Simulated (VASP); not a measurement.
These are PBEsol GGA, VASP's PBE PAW potentials (set 64) (plane waves; VASP) values and carry that method's errors. For the alloy's cell: Numerical set-up: 400 eV cut-off, 15×15×4 Γ-centred mesh, tetrahedra with Blöchl corrections, potentials Cu Au.

```
end member  E (eV/atom)  V (Å³/atom)  gap (eV)
----------  -----------  -----------  --------
Au (fcc)        -3.9238        16.99      0.00
Cu (fcc)        -4.3094        11.31      0.00
```

A hypothetical ordered cell with a fraction 0.50 of the second end member, in which double layers of Cu and of Au alternate along the body diagonal of the fcc cube, relaxes to the structure below. It is not the tetragonal order of real CuAu, whose Cu and Au layers alternate singly along a cube edge.

```cif
data_Au2Cu2
_chemical_formula_sum 'Cu2 Au2'
_space_group_name_H-M_alt 'P 1'
_space_group_IT_number 1
_cell_length_a 2.77024
_cell_length_b 2.77024
_cell_length_c 10.81623
_cell_angle_alpha 59.187
_cell_angle_beta 59.187
_cell_angle_gamma 60.000
loop_
_space_group_symop_operation_xyz
  'x, y, z'
loop_
_atom_site_label
_atom_site_type_symbol
_atom_site_fract_x
_atom_site_fract_y
_atom_site_fract_z
_atom_site_occupancy
Cu1 Cu 0.97725 0.97725 0.01706 1
Cu2 Cu 0.02275 0.02275 0.23294 1
Au1 Au 0.02645 0.02645 0.48016 1
Au2 Au 0.97355 0.97355 0.76984 1
```

Unless said otherwise, spin-orbit coupling is left out, though it shifts the bands of the heavy elements here.

Q: Estimate the mixing energy, the deviation from a linear volume and the gap.

A: Its energy is -4.0760 eV/atom, so the mixing energy is 41 meV/atom. That holds for this hypothetical stacking only and doesn't mean that Cu and Au form no ordered compounds. The volume of 14.49 Å³/atom lies +2.4 % from the linear mean. The cell is without a gap at this level.
